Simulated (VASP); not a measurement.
# NaSc (P4/mmm) in VASP: notebook

NaSc is run at these levels: PBEsol; tasks: relaxation of cell and atoms.

Program: VASP 6.6.1. These are calculated values, not measurements. Logs are shortened: lines on timing, memory, paths and dates and some standing lists are left out, and cuts for length are marked.

### 1 The cell of the first run

The structure is tetragonal, space group P4/mmm (No. 123). Conventional cell: a = 3.546 Å, b = 3.546 Å, c = 5.015 Å, α = 90.00°, β = 90.00°, γ = 90.00°. Within 4.7 Å of Sc (site symmetry 4/mmm) lie 4 Sc at 3.55 Å and 8 Na at 3.55 Å. Na (site symmetry 4/mmm) has 8 Sc at 3.55 Å and 4 Na at 3.55 Å within 4.7 Å.

### 2 Relaxation of cell and atoms, PBEsol

Contents of INCAR:

```
PREC = Accurate
ENCUT = 600
EDIFF = 1E-6
ISMEAR = 1
SIGMA = 0.05
LREAL = F
LASPH = T
NELM = 100
ALGO = Normal
ISIF = 3
LWAVE = F
LCHARG = F
GGA = PS
IBRION = 2
NSW = 80
EDIFFG = -0.01
```

Contents of KPOINTS:

```
regular mesh
0
Gamma
  5 5 5
```

Contents of POSCAR:

```
NaSc
1.0
    5.0150000000      0.0000000000      0.0000000000
    0.0000000000      5.0150000000      0.0000000000
    0.0000000000      0.0000000000      5.0150000000
Sc Na
2 2
Direct
    0.0000000000      0.0000000000      0.0000000000
    0.0000000000      0.5000000000      0.5000000000
    0.5000000000      0.0000000000      0.5000000000
    0.5000000000      0.5000000000      0.0000000000
```

Potentials or basis: VASP PAW PBE potentials, release 64 (Sc_sv, Na_pv).

Launch:

```bash
cat potpaw_PBE.64/Sc_sv/POTCAR potpaw_PBE.64/Na_pv/POTCAR > POTCAR
mpirun -np 1 vasp_std > vasp.out
```

OUTCAR:

```text
PREC = Accurate
   ENCUT = 600
   EDIFF = 1E-6
   ISMEAR = 1
   LREAL = F
   LASPH = T
   NELM = 100
   ISIF = 3
   GGA = PS
   IBRION = 2
   NSW = 80
   EDIFFG = -0.01

 ion  position               nearest neighbor table
   1  0.000  0.000  0.000-
   2  0.000  0.500  0.500-
   3  0.500  0.000  0.500-
   4  0.500  0.500  0.000-

  LATTYP: Found a simple cubic cell.
 ALAT       =     5.0150000000

  Lattice vectors:

 A1 = (   5.0150000000,   0.0000000000,   0.0000000000)
 A2 = (   0.0000000000,   5.0150000000,   0.0000000000)
 A3 = (   0.0000000000,   0.0000000000,   5.0150000000)

Analysis of symmetry for initial positions (statically):
=====================================================================
 Subroutine PRICEL returns following result:

  LATTYP: Found a simple tetragonal cell.
 ALAT       =     3.5461405077
 C/A-ratio  =     1.4142135624

  Lattice vectors:

 A1 = (   0.0000000000,   2.5075000000,  -2.5075000000)
 A2 = (   0.0000000000,   2.5075000000,   2.5075000000)
 A3 = (   5.0150000000,   0.0000000000,   0.0000000000)

   2 primitive cells build up your supercell.

 Routine SETGRP: Setting up the symmetry group for a
 simple cubic supercell.

 Subroutine GETGRP returns: Found 16 space group operations
 (whereof 16 operations were pure point group operations)
 out of a pool of 48 trial point group operations.

The static configuration has the point symmetry D_4h.

Analysis of symmetry for dynamics (positions and initial velocities):
=====================================================================
 Subroutine PRICEL returns following result:

  LATTYP: Found a simple tetragonal cell.
 ALAT       =     3.5461405077
 C/A-ratio  =     1.4142135624

  Lattice vectors:

 A1 = (   0.0000000000,   2.5075000000,  -2.5075000000)
 A2 = (   0.0000000000,   2.5075000000,   2.5075000000)
 A3 = (   5.0150000000,   0.0000000000,   0.0000000000)

   2 primitive cells build up your supercell.

 Routine SETGRP: Setting up the symmetry group for a
 simple cubic supercell.

 Subroutine GETGRP returns: Found 16 space group operations
 (whereof 16 operations were pure point group operations)
 out of a pool of 48 trial point group operations.

The dynamic configuration has the point symmetry D_4h.

 Subroutine INISYM returns: Found 16 space group operations
 (whereof 16 operations are pure point group operations),
 and found     2 'primitive' translations

----------------------------------------------------------------------------------------

                                     Primitive cell

  volume of cell :      63.0642

  direct lattice vectors                    reciprocal lattice vectors
     0.000000000  2.507500000 -2.507500000     0.000000000  0.199401795 -0.199401795
     0.000000000  2.507500000  2.507500000     0.000000000  0.199401795  0.199401795
     5.015000000  0.000000000  0.000000000     0.199401795  0.000000000  0.000000000

  length of vectors
     3.546140508  3.546140508  5.015000000     0.281996722  0.281996722  0.199401795

  position of ions in fractional coordinates (direct lattice)
     0.000000000  0.000000000  0.000000000
     0.500000000  0.500000000  0.500000000

  ion indices of the primitive-cell ions
   primitive index   ion index
                 1           1
                 2           3

----------------------------------------------------------------------------------------

 KPOINTS: regular mesh

Automatic generation of k-mesh.
 Grid dimensions read from file:
 generate k-points for:    5    5    5

 Generating k-lattice:

  Cartesian coordinates                     Fractional coordinates (reciprocal lattice)
     0.039880359  0.000000000  0.000000000     0.200000000  0.000000000  0.000000000
     0.000000000  0.039880359  0.000000000     0.000000000  0.200000000  0.000000000
     0.000000000  0.000000000  0.039880359     0.000000000  0.000000000  0.200000000

  Length of vectors
     0.039880359  0.039880359  0.039880359

  Shift w.r.t. Gamma in fractional coordinates (k-lattice)
     0.000000000  0.000000000  0.000000000

 Subroutine IBZKPT returns following result:
 ===========================================

 Found     18 irreducible k-points:

 Following reciprocal coordinates:
            Coordinates               Weight
  0.000000  0.000000  0.000000      1.000000
  0.200000  0.000000  0.000000      2.000000
  0.000000  0.200000  0.000000      4.000000
  0.400000  0.000000  0.000000      2.000000
  0.000000  0.400000  0.000000      4.000000
  0.200000  0.200000  0.000000      8.000000
[... 10 lines left out ...]
  0.200000  0.400000  0.400000      8.000000
  0.400000  0.400000  0.400000      8.000000
   k-points           NKPTS =     18   k-points in BZ     NKDIM =     18   number of bands    NBANDS=     22
   number of dos      NEDOS =    301   number of ions     NIONS =      4
   total plane-waves  NPLWV =  64000
   dimension x,y,z NGX =    40 NGY =   40 NGZ =   40
   dimension x,y,z NGXF=    80 NGYF=   80 NGZF=   80
   ions per type =               2   2
   NGX,Y,Z   is equivalent  to a cutoff of  13.26, 13.26, 13.26 a.u.
   NGXF,Y,Z  is equivalent  to a cutoff of  26.52, 26.52, 26.52 a.u.
 SYSTEM =  unknown system
   PREC   = accura    normal or accurate (medium, high low for compatibility)
   ISTART =      0    job   : 0-new  1-cont  2-samecut
   ICHARG =      2    charge: 1-file 2-atom 10-const
   ISPIN  =      1    spin polarized calculation?
   LNONCOLLINEAR =      F non collinear calculations
   LSORBIT =      F    spin-orbit coupling
   LASPH  =      T    aspherical Exc in radial PAW
   ENCUT  =  600.0 eV  44.10 Ry    6.64 a.u.  10.02 10.02 10.02*2*pi/ulx,y,z
   NELM   =    100;   NELMIN=  2; NELMDL= -5     # of ELM steps
   EDIFF  = 0.1E-05   stopping-criterion for ELM
   LREAL  =      F    real-space projection
   EDIFFG = -.1E-01   stopping-criterion for IOM
   NSW    =     80    number of steps for IOM
   IBRION =      2    ionic relax: 0-MD 1-quasi-New 2-CG
   NFREE  =      1    steps in history (QN), initial steepest desc. (CG)
   ISIF   =      3    stress and relaxation
   ISYM   =      2    0-nonsym 1-usesym 2-fastsym
   POTIM  = 0.5000    time-step for ionic-motion
   TEBEG  =    0.0;   TEEND  =   0.0 temperature during run
   PSTRESS=    0.0 pullay stress
   NELECT =      36.0000    total number of electrons
   NUPDOWN=      -1.0000    fix difference up-down
   EMIN   =  10.00;   EMAX   =-10.00  energy-range for DOS
   EFERMI =   0.00;   METHOD = LEGACY
   ISMEAR =     1;   SIGMA  =   0.05  broadening in eV -4-tet -1-fermi 0-gaus
   EFERMI_NEDOS =   21; number of points for ismear=-14 and -15
   IALGO  =     38    algorithm
   IMIX   =      4    mixing-type and parameters
     AMIX     =   0.40;   BMIX     =  1.00
     AMIX_MAG =   1.60;   BMIX_MAG =  1.00
  volume/ion in A,a.u.               =      31.53       212.79
  Fermi-wavevector in a.u.,A,eV,Ry     =   1.077882  2.036902 15.807664  1.161831
  Thomas-Fermi vector in A             =   2.213806
   LORBIT       =      0    0 simple, 1 ext, 2 COOP (PROOUT), +10 PAW based schemes
   GGA     = PS    functional components
   LHFCALC =     F    Hartree Fock is set to
   AEXX    =    0.0000 exact exchange contribution
   IVDW    =     0    specifies the selected vdW correction
   LEPSILON=     F    determine dielectric tensor
   LRPA    =     F    only Hartree local field effects (RPA)
 conjugate gradient relaxation of ions
 non-spin polarized calculation
 Methfessel and Paxton  Order N= 1 SIGMA  =   0.05
  energy-cutoff  :      600.00
  volume of cell :      126.13
 maximum number of plane-waves:      4221
   NGX = 21   NGY = 21   NGZ = 21

--------------------------------------- Ionic step        1  -------------------------------------------

 number of electron      35.9999971 magnetization

 Free energy of the ion-electron system (eV)
  ---------------------------------------------------
  ext. energy  EPLUGINS =         0.00000000
  ---------------------------------------------------
  free energy    TOTEN  =       -13.58531851 eV

  energy without entropy =      -13.58218721  energy(sigma->0) =      -13.58427474

------------------------ aborting loop because EDIFF is reached ----------------------------------------

  FORCE on cell =-STRESS in cart. coord.  units (eV):
  Direction    XX          YY          ZZ          XY          YZ          ZX
  --------------------------------------------------------------------------------------
  -------------------------------------------------------------------------------------
  Total       -0.8512356     -3.0778527     -3.0778527      0.0000000      0.0000000      0.0000000
  in kB      -10.8130341    -39.0971953    -39.0971953      0.0000000      0.0000000      0.0000000
  external PRESSURE =     -29.6691416 kB  Pullay stress =       0.0000000 kB
[... 95 lines left out ...]
  FREE ENERGIE OF THE ION-ELECTRON SYSTEM (eV)
  ---------------------------------------------------
  free  energy   TOTEN  =       -13.8467715494 eV

  energy  without entropy=      -13.8442187466  energy(sigma->0) =      -13.84592062

[... ionic steps 4 to 10 ...]

--------------------------------------- Ionic step       11  -------------------------------------------

 number of electron      36.0000011 magnetization

------------------------ aborting loop because EDIFF is reached ----------------------------------------

  FORCE on cell =-STRESS in cart. coord.  units (eV):
  Direction    XX          YY          ZZ          XY          YZ          ZX
  --------------------------------------------------------------------------------------
  -------------------------------------------------------------------------------------
  Total       -0.2462542      0.5341738      0.5341738     -0.0000000      0.0000000     -0.0000000
  in kB       -3.6924158      8.0095747      8.0095747     -0.0000000      0.0000000     -0.0000000
  external PRESSURE =       4.1089112 kB  Pullay stress =       0.0000000 kB
[... 61 lines left out ...]
  energy  without entropy=      -14.2176883561  energy(sigma->0) =      -14.21903380

--------------------------------------- Ionic step       13  -------------------------------------------

 number of electron      36.0000003 magnetization

 Free energy of the ion-electron system (eV)
  ---------------------------------------------------
  ext. energy  EPLUGINS =         0.00000000
  ---------------------------------------------------
  free energy    TOTEN  =       -14.21987449 eV

  energy without entropy =      -14.21776206  energy(sigma->0) =      -14.21917034

 E-fermi :   2.1343     XC(G=0):  -8.5159

 val. band max:        2.1263402602   @ k =   0.4000   0.2000   0.2000
 cond. band min:       2.1346373330   @ k =   0.2000   0.4000   0.4000
 fundamental gap:      0.0082970728
 Fermi energy:         2.1342632143

 k-point     1 :       0.0000    0.0000    0.0000
  band No.  band energies     occupation
      1     -47.5959      2.00000
      2     -47.5019      2.00000
      3     -26.4113      2.00000
      4     -26.4113      2.00000
      5     -26.3910      2.00000
      6     -26.3003      2.00000
[... 470 lines left out ...]
  FREE ENERGIE OF THE ION-ELECTRON SYSTEM (eV)
  ---------------------------------------------------
  free  energy   TOTEN  =       -14.2198744862 eV

  energy  without entropy=      -14.2177620575  energy(sigma->0) =      -14.21917034

 reached required accuracy - stopping structural energy minimisation
```

Run time: 12 min. Hardware: 1 thread of Oxide Virtual Turin-like, shared host; peak memory 0.24 GiB.

What came out:

```yaml
Free_energy: -14.2199 eV
Relaxed_volume: 27.08 Å³/atom
Relaxed_cell: a = 5.884 Å, b = 4.290 Å, c = 4.290 Å, α = 90.00°, β = 90.00°, γ = 90.00°
Space_group_after_relaxing_to_0.1_Å: P4/mmm (No. 123)
Energy_gained_by_relaxing: 158.6 meV/atom
Ionic_steps: 13
Pressure_after_relaxing: 0.0 GPa
Band_gap_on_the_k_mesh: zero (bands 18 and 19 overlap by 0.30 eV)
```

Step by step:
| step | energy change (eV) | largest force (eV/Å) | pressure (GPa) | volume (Å³) |
| --- | --- | --- | --- | --- |
| 1 | 0.0000 | 0.0000 | -2.97 | 126.13 |
| 2 | -0.1896 | 0.0000 | -1.47 | 115.74 |
| 3 | -0.2615 | 0.0000 | 0.39 | 107.17 |
| 4 | -0.2644 | 0.0000 | 0.85 | 105.31 |
| 5 | -0.3566 | 0.0000 | 0.97 | 104.65 |
| 6 | -0.5265 | 0.0000 | 1.31 | 102.70 |
| 7 | -0.3967 | 0.0000 | 3.90 | 96.83 |
| 8 | -0.5807 | 0.0000 | 2.06 | 100.89 |
| 9 | -0.5806 | 0.0000 | 2.26 | 100.20 |
| 10 | -0.6159 | 0.0000 | -0.37 | 110.40 |
| 11 | -0.6259 | 0.0000 | 0.41 | 106.85 |
| 12 | -0.6344 | 0.0000 | 0.04 | 108.13 |
| 13 | -0.6346 | 0.0000 | -0.01 | 108.32 |

Final structure:
```
Sc Na
1.0
     5.88434    0.00000    0.00000
     0.00000    4.29046    0.00000
     0.00000    0.00000    4.29046
Sc Na
2 2
Direct
  0.00000 0.00000 0.00000
  0.00000 0.50000 0.50000
  0.50000 0.00000 0.50000
  0.50000 0.50000 0.00000
```

Caveat: a cell axis changed by over 15 % at a fixed basis, so the end point is rough; the PAW data sets were made with another functional, which shifts forces and pressure a little.

### 3 Relaxation of cell and atoms, PBEsol

This run uses another cell than the first one, of 27.05 Å³/atom.

Contents of INCAR:

```
SYSTEM = NaSc
PREC     = Accurate       ! precision mode
ENCUT    = 600            ! plane-wave cutoff, eV
EDIFF    = 1E-6           ! SCF threshold, eV
ISMEAR   = 1              ! smearing method
SIGMA    = 0.05           ! smearing width, eV
LREAL    = .FALSE.        ! projectors in reciprocal space
LASPH    = .TRUE.         ! aspherical terms in the spheres
NELM     = 80             ! most SCF steps
ALGO     = Normal         ! electronic algorithm
ISIF     = 3              ! what is computed and relaxed
LWAVE    = .FALSE.        ! write WAVECAR
LCHARG   = .FALSE.        ! write CHGCAR
GGA      = PS             ! functional
IBRION   = 2              ! ionic algorithm
NSW      = 80             ! ionic steps
EDIFFG   = -0.01          ! ionic threshold
```

Contents of KPOINTS:

```
regular mesh
0
G
  4 6 6
  0 0 0
```

Contents of POSCAR:

```
NaSc
1.0
    5.8886824607      0.0000000000      0.0000000000
    0.0000000000      4.2861846489      0.0000000000
    0.0000000000      0.0000000000      4.2861846489
Sc Na
2 2
Direct
    0.0000000000      0.0000000000      0.0000000000
    0.0000000000      0.5000000000      0.5000000000
    0.5000000000      0.0000000000      0.5000000000
    0.5000000000      0.5000000000      0.0000000000
```

Potentials or basis: VASP PAW PBE potentials, release 64 (Sc_sv, Na_pv).

Launch:

```bash
cat potpaw_PBE.64/Sc_sv/POTCAR potpaw_PBE.64/Na_pv/POTCAR > POTCAR
mpirun -np 1 vasp_std > vasp.out
```

It took 3 min on 1 thread of Oxide Virtual Turin-like, shared host; peak memory 0.25 GiB.

The run converged. Its results:

- Free energy: -14.2237 eV
- Relaxed volume: 27.06 Å³/atom
- Relaxed cell: a = 5.875 Å, b = 4.292 Å, c = 4.292 Å, α = 90.00°, β = 90.00°, γ = 90.00°
- Space group after relaxing (to 0.1 Å): P4/mmm (No. 123)
- Energy gained by relaxing: 0.1 meV/atom
- Ionic steps: 3
- Pressure after relaxing: 0.0 GPa
- Band gap on the k mesh: zero (bands 18 and 19 overlap by 0.23 eV)

The path:
```
step  energy change (eV)  largest force (eV/Å)  pressure (GPa)  volume (Å³)
   1              0.0000                0.0000            0.01       108.18
   2             -0.0002                0.0000            0.00       108.22
   3             -0.0003                0.0000           -0.01       108.24
```

Final structure:
```xyz
4
Lattice="5.8746 0.0000 0.0000 0.0000 4.2925 0.0000 0.0000 0.0000 4.2925" Properties=species:S:1:pos:R:3 pbc="T T T"
Sc    0.0000    0.0000    0.0000
Sc    0.0000    2.1462    2.1462
Na    2.9373    0.0000    2.1462
Na    2.9373    2.1462    0.0000
```

Levels at points of the mesh, in eV from the Fermi level:
```tsv
k point	band 15	band 16	band 17	band 18	band 19	band 20	band 21	band 22
(0.00, 0.00, 0.00)	-4.40	-1.11	-1.04	-0.18	-0.06	0.68	0.68	1.59
(0.50, 0.00, 0.00)	-3.67	-2.70	-1.07	-0.18	0.35	0.56	0.56	2.10
(0.00, 0.50, 0.00)	-2.26	-2.26	0.12	0.12	0.38	0.38	1.08	1.08
(0.50, 0.50, 0.00)	-1.55	-1.55	-1.18	-1.18	1.10	1.10	1.18	1.18
(0.00, 0.50, 0.50)	-0.99	-0.99	-0.33	-0.33	-0.08	-0.08	0.48	0.48
(0.50, 0.50, 0.50)	-0.75	-0.75	-0.62	-0.62	0.50	0.50	0.93	0.93
```

Caveat: the PAW data sets were made with another functional, which shifts forces and pressure a little.

The gap in the log of VASP goes by the Fermi energy; the results here count the filled bands.